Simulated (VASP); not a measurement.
All values below come from LDA (Ceperley-Alder, Perdew-Zunger), VASP's LDA PAW potentials (set 64) (plane waves; VASP 6.6.1).

VASP input:

### INCAR
```
! general
SYSTEM  = Ba(CdP)2
PREC    = Accurate
ENCUT   = 400   ! plane-wave cut-off (eV)
LREAL   = .FALSE.   ! projection in real space or not
LASPH   = .TRUE.   ! aspherical one-centre terms

! electronic loop
EDIFF   = 1E-6   ! SCF stop (eV)
NELM    = 100
ALGO    = Normal   ! blocked Davidson
LMAXMIX = 4   ! l cut-off of mixed one-centre charges

! smearing
ISMEAR  = 0
SIGMA   = 0.05   ! width (eV)

! ions
IBRION  = 2   ! conjugate gradients
NSW     = 60
ISIF    = 3   ! ions, shape and volume
EDIFFG  = -0.02   ! ionic stop

! output
LWAVE   = .FALSE.
LCHARG  = .FALSE.
```

POSCAR:
```
Ba(CdP)2
1
    4.3255722070     0.0000000000     0.0000000000
   -2.1627861035     3.7460554896     0.0000000000
    0.0000000000     0.0000000000     7.4214856948
Ba Cd P
1 2 2
Direct
  1.0000000000   0.0000000000   0.0000000000
  0.6666670000   0.3333330000   0.3693060423
  0.3333330000   0.6666670000   0.6306939577
  0.6666670000   0.3333330000   0.7348050042
  0.3333330000   0.6666670000   0.2651949958
```

File KPOINTS:
```
Automatic mesh
0
Gamma
5 5 3
0 0 0
```

POTCAR, in this order: Ba_sv Cd P (LDA.64 set). Program: vasp_std.

Output

**OSZICAR**
```
       N       E                     dE             d eps       ncg     rms          rms(c)
DAV:   1     0.256828110333E+03    0.25683E+03   -0.18429E+04   624   0.127E+03
DAV:   2    -0.528725281754E+01   -0.26212E+03   -0.25579E+03   696   0.328E+02
DAV:   3    -0.220188023536E+02   -0.16732E+02   -0.16655E+02   798   0.800E+01
DAV:   4    -0.223229376054E+02   -0.30414E+00   -0.30394E+00   912   0.939E+00
DAV:   5    -0.223268734493E+02   -0.39358E-02   -0.39354E-02   822   0.918E-01    0.103E+01
DAV:   6    -0.204027321107E+02    0.19241E+01   -0.68313E+00   730   0.220E+01    0.849E+00
DAV:   7    -0.203719427645E+02    0.30789E-01   -0.13097E+00   674   0.566E+00    0.478E+00
DAV:   8    -0.203512318531E+02    0.20711E-01   -0.12656E-01   766   0.335E+00    0.718E-01
DAV:   9    -0.203473330804E+02    0.38988E-02   -0.23667E-02   744   0.152E+00    0.146E-01
DAV:  10    -0.203472970745E+02    0.36006E-04   -0.17569E-03   704   0.233E-01    0.969E-02
DAV:  11    -0.203472686636E+02    0.28411E-04   -0.20319E-04   830   0.913E-02    0.393E-02
DAV:  12    -0.203472750546E+02   -0.63910E-05   -0.44647E-05   692   0.398E-02    0.203E-02
DAV:  13    -0.203472752256E+02   -0.17108E-06   -0.28169E-06   582   0.109E-02
   1 F= -.20347275E+02 E0= -.20347275E+02  d E =-.203473E+02
       N       E                     dE             d eps       ncg     rms          rms(c)
DAV:   1    -0.203482949065E+02   -0.10199E-02   -0.46663E-02   636   0.144E+00    0.158E-01
DAV:   2    -0.203478605903E+02    0.43432E-03   -0.10076E-03   770   0.284E-01    0.775E-02
DAV:   3    -0.203476614818E+02    0.19911E-03   -0.23657E-04   710   0.116E-01    0.306E-02
DAV:   4    -0.203476405792E+02    0.20903E-04   -0.55489E-05   736   0.572E-02    0.133E-02
DAV:   5    -0.203476401119E+02    0.46728E-06   -0.40652E-06   660   0.185E-02
   2 F= -.20347640E+02 E0= -.20347640E+02  d E =-.364886E-03
       N       E                     dE             d eps       ncg     rms          rms(c)
DAV:   1    -0.203479272930E+02   -0.28671E-03   -0.16342E-02   632   0.852E-01    0.927E-02
DAV:   2    -0.203477751878E+02    0.15211E-03   -0.35402E-04   772   0.168E-01    0.460E-02
DAV:   3    -0.203477057094E+02    0.69478E-04   -0.82738E-05   708   0.684E-02    0.185E-02
DAV:   4    -0.203476982703E+02    0.74391E-05   -0.19583E-05   744   0.340E-02    0.793E-03
DAV:   5    -0.203476980923E+02    0.17795E-06   -0.13580E-06   350   0.111E-02
   3 F= -.20347698E+02 E0= -.20347698E+02  d E =-.422867E-03
```

File OUTCAR:
```
------------------------ aborting loop because EDIFF is reached ----------------------------------------
  FORCE on cell =-STRESS in cart. coord.  units (eV):
  Direction    XX          YY          ZZ          XY          YZ          ZX
  --------------------------------------------------------------------------------------
  Total       -0.0021651     -0.0021651      0.0366016      0.0000000     -0.0000000      0.0000000
  in kB       -0.0288331     -0.0288331      0.4874370      0.0000000     -0.0000000      0.0000000
  external PRESSURE =       0.1432569 kB  Pullay stress =       0.0000000 kB
  volume of cell :      120.31
      direct lattice vectors                 reciprocal lattice vectors
     4.330940043  0.000000000  0.000000000     0.230896755  0.133308301 -0.000000000
    -2.165470022  3.750704172  0.000000000     0.000000000  0.266616602  0.000000000
     0.000000000  0.000000000  7.406225850     0.000000000 -0.000000000  0.135021537
 POSITION                                       TOTAL-FORCE (eV/Angst)
 -----------------------------------------------------------------------------------
      0.00000      0.00000      0.00000        -0.000000      0.000000      0.000000
      2.16547      1.25023      2.73475         0.000000     -0.000000     -0.016500
     -0.00000      2.50047      4.67148        -0.000000      0.000000      0.016500
      2.16547      1.25023      5.43837         0.000000      0.000000     -0.008800
     -0.00000      2.50047      1.96785        -0.000000      0.000000      0.008800
 -----------------------------------------------------------------------------------
    total drift:                               -0.000000     -0.000000      0.000000
  FREE ENERGIE OF THE ION-ELECTRON SYSTEM (eV)
  ---------------------------------------------------
  free  energy   TOTEN  =       -20.3476980923 eV

  energy  without entropy=      -20.3476980923  energy(sigma->0) =      -20.34769809

 reached required accuracy - stopping structural energy minimisation
```
(Selected blocks of OUTCAR.)

### CONTCAR
```
Ba(CdP)2
   1.00000000000000
     4.3309400430660343    0.0000000000000000    0.0000000000000000
    -2.1654700215330172    3.7507041722661980    0.0000000000000000
     0.0000000000000000    0.0000000000000000    7.4062258496106699
  Ba              Cd              P
     1     2     2
Direct
     0.0000000000000000    0.0000000000000000    0.0000000000000000
     0.6666669999999968    0.3333330000000032    0.3692502404004347
     0.3333330000000032    0.6666669999999968    0.6307497595995653
     0.6666669999999968    0.3333330000000032    0.7342974926740059
     0.3333330000000032    0.6666669999999968    0.2657025073259941
```

The structure comes from a computed database's BaCd2P2 entry (P-3m1); how it stands against other phases isn't given here. This run relaxes it. Symmetry was kept, so distortions that lower it aren't found. The start is the result of an earlier pass.
